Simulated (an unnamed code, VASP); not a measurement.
# CSeO: VASP beside the unnamed code, part 2 of 3

One calculation is typed for both programs; each brings its own data sets. How far apart do they land? The cell is generated by rule, not measured, and may not be a known phase. The cell is taken from a series of runs on this material, whose earlier steps may have relaxed, scaled, displaced or heated it; both programs get it as it stands.

VASP 6.6.1 and the unnamed code.

So far: Starting point; VASP: zone-centre phonons, PBEsol.

### Step 2. VASP: zone-centre phonons, PBEsol (continued)

Level of this step: PBEsol; plane waves and PAW (C, Se, O); invented cell (VASP).

From OUTCAR (step 2):

```text
ion  position               nearest neighbor table
   1  0.807  0.807  0.807-   3 1.16   2 1.71
   2  0.522  0.522  0.522-   1 1.71
   3  0.001  0.001  0.001-   1 1.16

  LATTYP: Found a trigonal (rhomboedric) cell.
 ALAT       =     4.2940838489
 COS(alpha) =    -0.1741161334

 Subroutine GETGRP returns: Found  6 space group operations
 (whereof  6 operations were pure point group operations)

The static configuration has the point symmetry C_3v.

 Found     32 irreducible k-points:

   k-points           NKPTS =     32   k-points in BZ     NKDIM =     32   number of bands    NBANDS=     14

   dimension x,y,z NGX =    36 NGY =   36 NGZ =   36
   dimension x,y,z NGXF=    72 NGYF=   72 NGZF=   72

   ENCUT  =  600.0 eV  44.10 Ry    6.64 a.u.   8.58  8.58  8.58*2*pi/ulx,y,z

   NELECT =      16.0000    total number of electrons

 k-points in reciprocal lattice and weights: Automatic mesh
   0.00000000  0.00000000  0.00000000       0.005
   0.16666667 -0.00000000 -0.00000000       0.028
   0.33333333 -0.00000000 -0.00000000       0.028
   0.50000000  0.00000000 -0.00000000       0.014
   0.16666667  0.16666667 -0.00000000       0.028
   0.33333333  0.16666667 -0.00000000       0.056
   0.50000000  0.16666667 -0.00000000       0.056
  -0.33333333  0.16666667  0.00000000       0.056
  -0.16666667  0.16666667  0.00000000       0.028
[...]
-0.33333333  0.50000000  0.33333333       0.028
   0.50000000  0.50000000  0.50000000       0.005

 average (electrostatic) potential at core
       1 -57.9079       2 -58.5060       3 -77.8828

  Total       -0.0287746     -0.0287746      0.9617046     -0.0000000      0.0000000      0.0000000
  in kB       -0.6142589     -0.6142589     20.5297300     -0.0000000      0.0000000      0.0000000
  external PRESSURE =       6.4337374 kB  Pullay stress =       0.0000000 kB

  energy-cutoff  :      600.00
  volume of cell :       75.05
      direct lattice vectors                 reciprocal lattice vectors
     3.290114790  1.899548660  2.001503349     0.151970382  0.087740141  0.166541482
    -3.290114790  1.899548660  2.001503349    -0.151970382  0.087740141  0.166541482
     0.000000000 -3.799097320  2.001503349     0.000000000 -0.175480281  0.166541482

 POSITION                                       TOTAL-FORCE (eV/Angst)
 -----------------------------------------------------------------------------------
      0.00000      0.00000      4.84558         0.000000      0.000000     -0.749479
      0.00000      0.00000      3.13617         0.000000      0.000000     -0.049407
      0.00000      0.00000      0.00545         0.000000     -0.000000      0.798886
 -----------------------------------------------------------------------------------
    total drift:                               -0.000000      0.000000      0.000431

 MACROSCOPIC STATIC DIELECTRIC TENSOR (including local field effects in DFT)
 ------------------------------------------------------
           2.210654     0.000000     0.000000
           0.000000     2.210654    -0.000000
           0.000000     0.000000     3.390639
 ------------------------------------------------------

 PIEZOELECTRIC TENSOR (including local field effects)  for field in x, y, z        (C/m^2)
          XX          YY          ZZ          XY          YZ          ZX
  --------------------------------------------------------------------------------
  x     0.00000     0.00000     0.00000     0.00465     0.00000    -0.00870
  y     0.00465    -0.00465     0.00000     0.00000    -0.00870     0.00000
  z    -0.14992    -0.14992    -0.30289     0.00000    -0.00000     0.00000

 BORN EFFECTIVE CHARGES (including local field effects) (in |e|, cummulative output)
 ---------------------------------------------------------------------------------
 ion    1
    1     0.02674     0.00000     0.00000
    2     0.00000     0.02674    -0.00000
    3     0.00000     0.00000     3.41965
 ion    2
    1     0.12026    -0.00000     0.00000
    2     0.00000     0.12026     0.00000
    3     0.00000     0.00000    -0.68677
 ion    3
    1    -0.14700     0.00000     0.00000
    2     0.00000    -0.14700     0.00000
    3     0.00000     0.00000    -2.73288

 Eigenvectors and eigenvalues of the dynamical matrix
 ----------------------------------------------------

   1 f  =   61.216271 THz   384.633172 2PiTHz 2041.954989 cm-1   253.170038 meV
             X         Y         Z           dx          dy          dz
      0.000000  0.000000  4.845584     0.000000    0.000000    0.803228
      0.000000  0.000000  3.136167    -0.000000   -0.000000   -0.045908
      0.000000  0.000000  0.005448    -0.000000   -0.000000   -0.593900

   2 f  =   19.854328 THz   124.748425 2PiTHz  662.269110 cm-1    82.110868 meV
             X         Y         Z           dx          dy          dz
      0.000000  0.000000  4.845584    -0.000000   -0.000000   -0.492510
      0.000000  0.000000  3.136167     0.000000    0.000000    0.509618
      0.000000  0.000000  0.005448     0.000000    0.000000   -0.705495

   3 f  =   12.599353 THz    79.164068 2PiTHz  420.269171 cm-1    52.106713 meV
             X         Y         Z           dx          dy          dz
      0.000000  0.000000  4.845584    -0.000002   -0.898455    0.000000
      0.000000  0.000000  3.136167     0.000000    0.167155   -0.000000
      0.000000  0.000000  0.005448     0.000001    0.406002    0.000000

   4 f  =   12.599353 THz    79.164068 2PiTHz  420.269171 cm-1    52.106713 meV
             X         Y         Z           dx          dy          dz
      0.000000  0.000000  4.845584    -0.898455    0.000002    0.000000
      0.000000  0.000000  3.136167     0.167155   -0.000000    0.000000
      0.000000  0.000000  0.005448     0.406002   -0.000001    0.000000

   5 f  =    1.122130 THz     7.050549 2PiTHz   37.430219 cm-1     4.640754 meV
             X         Y         Z           dx          dy          dz
      0.000000  0.000000  4.845584     0.000125   -0.271117    0.000000
      0.000000  0.000000  3.136167    -0.000237    0.516140    0.000000
      0.000000  0.000000  0.005448     0.000374   -0.812462    0.000000

   6 f  =    1.122130 THz     7.050549 2PiTHz   37.430219 cm-1     4.640754 meV
             X         Y         Z           dx          dy          dz
      0.000000  0.000000  4.845584    -0.271117   -0.000125   -0.000000
      0.000000  0.000000  3.136167     0.516140    0.000237   -0.000000
      0.000000  0.000000  0.005448    -0.812462   -0.000374   -0.000000

   7 f/i=    0.001436 THz     0.009021 2PiTHz    0.047892 cm-1     0.005938 meV
             X         Y         Z           dx          dy          dz
      0.000000  0.000000  4.845584    -0.000000    0.000000   -0.335050
      0.000000  0.000000  3.136167    -0.000000    0.000000   -0.859175
      0.000000  0.000000  0.005448    -0.000000    0.000000   -0.386729

   8 f/i=    0.043434 THz     0.272903 2PiTHz    1.448795 cm-1     0.179628 meV
             X         Y         Z           dx          dy          dz
      0.000000  0.000000  4.845584    -0.345188   -0.010946   -0.000000
      0.000000  0.000000  3.136167    -0.839613   -0.026625   -0.000000
      0.000000  0.000000  0.005448    -0.418200   -0.013262   -0.000000

   9 f/i=    0.043434 THz     0.272903 2PiTHz    1.448795 cm-1     0.179628 meV
             X         Y         Z           dx          dy          dz
      0.000000  0.000000  4.845584    -0.010946    0.345188    0.000000
      0.000000  0.000000  3.136167    -0.026625    0.839613    0.000000
      0.000000  0.000000  0.005448    -0.013262    0.418200    0.000000

 MACROSCOPIC STATIC DIELECTRIC TENSOR IONIC CONTRIBUTION
 ------------------------------------------------------
           0.533198     0.000000     0.000000
           0.000000     0.533198     0.000000
           0.000000     0.000000     0.229947
 ------------------------------------------------------

 ELASTIC MODULI CONTR FROM IONIC RELAXATION (kBar)
 Direction    XX          YY          ZZ          XY          YZ          ZX
 --------------------------------------------------------------------------------
 XX          -2.5724      2.5699      1.3839     -0.0000     -8.2254     -0.0000
 YY           2.5699     -2.5724      1.3839     -0.0000      8.2254     -0.0000
 ZZ           1.3839      1.3839  -5493.9159      0.0000      0.0000      0.0000
 XY          -0.0000     -0.0000      0.0000     -2.5711     -0.0000     -6.8024
 YZ          -8.2254      8.2254      0.0000     -0.0000    -27.9777     -0.0000
 ZX          -0.0000     -0.0000      0.0000     -6.8024     -0.0000    -19.7142
 --------------------------------------------------------------------------------

 PIEZOELECTRIC TENSOR IONIC CONTR  for field in x, y, z        (C/m^2)
          XX          YY          ZZ          XY          YZ          ZX
  --------------------------------------------------------------------------------
  x    -0.00000    -0.00000     0.00000    -0.03483    -0.00000    -0.09162
  y    -0.03483     0.03483     0.00000    -0.00000    -0.11091    -0.00000
  z    -0.00050    -0.00050     0.43001    -0.00000    -0.00000    -0.00000
```

(Continued in part 3 of 3.)

[Lines on the potential files, build, host, timing and source positions are cut from VASP's logs without a mark.]

[Logs are printed without paths, hosts, clocks, repeated set-up lines and the standing remarks that a program may print on its own settings, such as how far it seeks lower states.]

[Hosts, paths, dates, database ids (printed as entryN), source tags and the programs' standing remarks are cut or masked in the printed files.]

[VASP runs that did not converge can be left out without a line of their own.]
